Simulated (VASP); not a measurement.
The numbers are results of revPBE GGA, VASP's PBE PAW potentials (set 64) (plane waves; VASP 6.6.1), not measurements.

VASP input:

INCAR:
```
! general
SYSTEM   =  Cu3Au
PREC     =  Accurate
ENCUT    =  520   ! plane-wave cut-off (eV)
LREAL    =  .FALSE.
LASPH    =  .TRUE.

! electronic loop
EDIFF    =  1E-6
NELM     =  100
ALGO     =  Normal   ! blocked Davidson
LMAXMIX  =  6   ! l cut-off of mixed one-centre charges

! smearing
ISMEAR   =  1
SIGMA    =  0.1

! functional
GGA      =  RE   ! revPBE

! ions
IBRION   =  2   ! conjugate gradients
NSW      =  60   ! most ionic steps
ISIF     =  3   ! ions, shape and volume
EDIFFG   =  -0.02

! output
LWAVE    =  .FALSE.
LCHARG   =  .FALSE.
```

**POSCAR**
```
Cu3Au
1.0
  3.8125706541   0.0000000000   0.0000000000
  0.0000000000   3.8125706541   0.0000000000
  0.0000000000   0.0000000000   3.8125706541
Cu Au
3 1
Cart
  0.0000000000   1.9062853270   1.9062853270
  1.9062853270   0.0000000000   1.9062853270
  1.9062853270   1.9062853270   0.0000000000
  0.0000000000   0.0000000000   0.0000000000
```

File KPOINTS:
```
Automatic mesh
0
Gamma
7 7 7
0 0 0
```

POTCAR, in this order: Cu Au (PBE.64 set). Program: vasp_std.

The resulting files:

OUTCAR:
```
 ion  position               nearest neighbor table
   1  0.000  0.500  0.500-   2 2.70   3 2.70   4 2.70   3 2.70   4 2.70   2 2.70   4 2.70   4 2.70
                             2 2.70   3 2.70   3 2.70   2 2.70
   2  0.500  0.000  0.500-   1 2.70   3 2.70   4 2.70   3 2.70   4 2.70   1 2.70   3 2.70   3 2.70
                             1 2.70   4 2.70   4 2.70   1 2.70
   3  0.500  0.500  0.000-   1 2.70   2 2.70   4 2.70   1 2.70   2 2.70   2 2.70   4 2.70   2 2.70
                             1 2.70   4 2.70   1 2.70   4 2.70
   4  0.000  0.000  0.000-   1 2.70   2 2.70   3 2.70   1 2.70   2 2.70   1 2.70   3 2.70   1 2.70
                             2 2.70   3 2.70   2 2.70   3 2.70
  LATTYP: Found a simple cubic cell.
 ALAT       =     3.8125706541
 Subroutine PRICEL returns:
 Original cell was already a primitive cell.
 Subroutine GETGRP returns: Found 48 space group operations
The static configuration has the point symmetry O_h .
The dynamic configuration has the point symmetry O_h .
 Subroutine INISYM returns: Found 48 space group operations
 Subroutine IBZKPT returns following result:
 Found     20 irreducible k-points:

 Following reciprocal coordinates:
            Coordinates               Weight
  0.000000  0.000000  0.000000      1.000000
  0.142857  0.000000  0.000000      6.000000
  0.285714  0.000000  0.000000      6.000000
  0.428571  0.000000  0.000000      6.000000
  0.142857  0.142857  0.000000     12.000000
  0.285714  0.142857  0.000000     24.000000
  0.428571  0.142857  0.000000     24.000000
  0.285714  0.285714  0.000000     12.000000
  0.428571  0.285714  0.000000     24.000000
  0.428571  0.428571  0.000000     12.000000
  0.142857  0.142857  0.142857      8.000000
  0.285714  0.142857  0.142857     24.000000
  0.428571  0.142857  0.142857     24.000000
  0.285714  0.285714  0.142857     24.000000
  0.428571  0.285714  0.142857     48.000000
  0.428571  0.428571  0.142857     24.000000
  0.285714  0.285714  0.285714      8.000000
  0.428571  0.285714  0.285714     24.000000
  0.428571  0.428571  0.285714     24.000000
  0.428571  0.428571  0.428571      8.000000
   k-points           NKPTS =     20   k-points in BZ     NKDIM =     20   number of bands    NBANDS=     26
   number of dos      NEDOS =    301   number of ions     NIONS =      4
   total plane-waves  NPLWV =  21952
   dimension x,y,z NGX =    28 NGY =   28 NGZ =   28
   dimension x,y,z NGXF=    56 NGYF=   56 NGZF=   56
   ions per type =               3   1
   PREC   = accura    normal or accurate (medium, high low for compatibility)
   ISTART =      0    job   : 0-new  1-cont  2-samecut
   ICHARG =      2    charge: 1-file 2-atom 10-const
   ISPIN  =      1    spin polarized calculation?
   LNONCOLLINEAR =      F non collinear calculations
   LSORBIT =      F    spin-orbit coupling
   INIWAV =      1    electr: 0-lowe 1-rand  2-diag
   ENCUT  =  520.0 eV  38.22 Ry    6.18 a.u.   7.09  7.09  7.09*2*pi/ulx,y,z
   NELM   =    100;   NELMIN=  2; NELMDL= -5     # of ELM steps
   EDIFF  = 0.1E-05   stopping-criterion for ELM
   LREAL  =      F    real-space projection
   NLSPLINE    = F    spline interpolate recip. space projectors
   LMAXMIX     =    6 max onsite mixed and CHGCAR
   VOSKOWN=      0    Vosko Wilk Nusair interpolation
   EDIFFG = -.2E-01   stopping-criterion for IOM
   NSW    =     60    number of steps for IOM
   NBLOCK =      1;   KBLOCK =     60    inner block; outer block
   IBRION =      2    ionic relax: 0-MD 1-quasi-New 2-CG
   NFREE  =      1    steps in history (QN), initial steepest desc. (CG)
   ISIF   =      3    stress and relaxation
   ISYM   =      2    0-nonsym 1-usesym 2-fastsym
   TEIN   =    0.0    initial temperature
   TEBEG  =    0.0;   TEEND  =   0.0 temperature during run
   SMASS  =  -3.00    Nose mass-parameter (am)
   PSTRESS=    0.0 pullay stress
   NELECT =      44.0000    total number of electrons
   EFERMI =   0.00;   METHOD = LEGACY
...
```

### OSZICAR
```
       N       E                     dE             d eps       ncg     rms          rms(c)
DAV:   1     0.355098735655E+03    0.35510E+03   -0.20885E+04  1080   0.273E+03
DAV:   2     0.194317649708E+02   -0.33567E+03   -0.32675E+03  1040   0.439E+02
DAV:   3    -0.141776181977E+02   -0.33609E+02   -0.32265E+02  1370   0.173E+02
DAV:   4    -0.153184686509E+02   -0.11409E+01   -0.11325E+01  1454   0.360E+01
DAV:   5    -0.153306642783E+02   -0.12196E-01   -0.12192E-01  1508   0.330E+00    0.143E+01
DAV:   6    -0.141107272071E+02    0.12199E+01   -0.25176E+01  1186   0.113E+02    0.736E+00
DAV:   7    -0.129987018770E+02    0.11120E+01   -0.66772E+00  1278   0.851E+01    0.449E+00
DAV:   8    -0.130033221033E+02   -0.46202E-02   -0.47833E-01  1424   0.768E+00    0.309E+00
DAV:   9    -0.130144480378E+02   -0.11126E-01   -0.35220E-01  1612   0.144E+01    0.212E+00
DAV:  10    -0.129772917294E+02    0.37156E-01   -0.18079E-01  1672   0.117E+01    0.187E-01
DAV:  11    -0.129783562870E+02   -0.10646E-02   -0.16319E-02  1554   0.162E+00    0.223E-01
DAV:  12    -0.129782032925E+02    0.15299E-03   -0.36413E-04  1570   0.226E-01    0.917E-02
DAV:  13    -0.129781589248E+02    0.44368E-04   -0.19544E-04  1506   0.145E-01    0.170E-02
DAV:  14    -0.129781584943E+02    0.43051E-06   -0.15948E-05  1166   0.419E-02    0.113E-02
DAV:  15    -0.129781584505E+02    0.43769E-07   -0.33874E-07   580   0.824E-03
   1 F= -.12978158E+02 E0= -.12977446E+02  d E =-.129782E+02
```

File OUTCAR:
```
------------------------ aborting loop because EDIFF is reached ----------------------------------------
  FORCE on cell =-STRESS in cart. coord.  units (eV):
  Direction    XX          YY          ZZ          XY          YZ          ZX
  --------------------------------------------------------------------------------------
  Total        0.0100892      0.0100892      0.0100892     -0.0000000      0.0000000     -0.0000000
  in kB        0.2916838      0.2916838      0.2916838     -0.0000000      0.0000000     -0.0000000
  external PRESSURE =       0.2916838 kB  Pullay stress =       0.0000000 kB
  volume of cell :       55.42
      direct lattice vectors                 reciprocal lattice vectors
     3.812570654  0.000000000  0.000000000     0.262290221  0.000000000  0.000000000
     0.000000000  3.812570654  0.000000000     0.000000000  0.262290221  0.000000000
     0.000000000  0.000000000  3.812570654     0.000000000  0.000000000  0.262290221
  FREE ENERGIE OF THE ION-ELECTRON SYSTEM (eV)
  ---------------------------------------------------
  free  energy   TOTEN  =       -12.9781584505 eV

  energy  without entropy=      -12.9760198948  energy(sigma->0) =      -12.97744560

 reached required accuracy - stopping structural energy minimisation
```
(Selected blocks of OUTCAR.)

### OUTCAR
```
 val. band max:        7.5414250683   @ k =   0.4286   0.4286   0.1429

 cond. band min:       7.6155162208   @ k =   0.2857   0.2857   0.0000


 Fermi energy:         7.5801865887

 k-point     1 :       0.0000    0.0000    0.0000
  band No.  band energies     occupation
      1      -1.5079      2.00000
      2       1.6614      2.00000
      3       1.6614      2.00000
      4       2.4246      2.00000
      5       2.4246      2.00000
      6       2.4246      2.00000
      7       3.4152      2.00000
      8       4.7381      2.00000
      9       4.7381      2.00000
     10       4.7381      2.00000
     11       5.5192      2.00000
     12       5.5192      2.00000
     13       6.0764      2.00000
     14       6.0861      2.00000
     15       6.0861      2.00000
     16       6.2045      2.00000
     17       6.2045      2.00000
     18       6.2045      2.00000
     19       6.3106      2.00000
     20       6.3106      2.00000
     21       6.3106      2.00000
     22       9.0384     -0.00000
     23       9.0384     -0.00000
     24       9.0384     -0.00000
     25      13.3417      0.00000
     26      14.8350      0.00000

 k-point     2 :       0.1429    0.0000    0.0000
  band No.  band energies     occupation
      1      -1.2729      2.00000
      2       1.7446      2.00000
      3       1.7667      2.00000
      4       2.4689      2.00000
      5       2.4769      2.00000
      6       2.4769      2.00000
      7       3.4695      2.00000
      8       4.6809      2.00000
      9       4.7805      2.00000
     10       4.7805      2.00000
     11       5.4418      2.00000
     12       5.5457      2.00000
     13       5.8654      2.00000
     14       5.8654      2.00000
     15       5.9934      2.00000
     16       5.9988      2.00000
     17       6.0542      2.00000
     18       6.1453      2.00000
     19       6.1453      2.00000
     20       6.2046      2.00000
     21       6.3105      2.00000
     22       7.7900     -0.01151
...
```

Unless said otherwise, spin-orbit coupling is left out, though it shifts the bands of the heavy elements here.

The compound is Cu3Au in the L1_2 structure. It was relaxed first, which changed the volume by +5 %. The start is the result of an earlier pass.
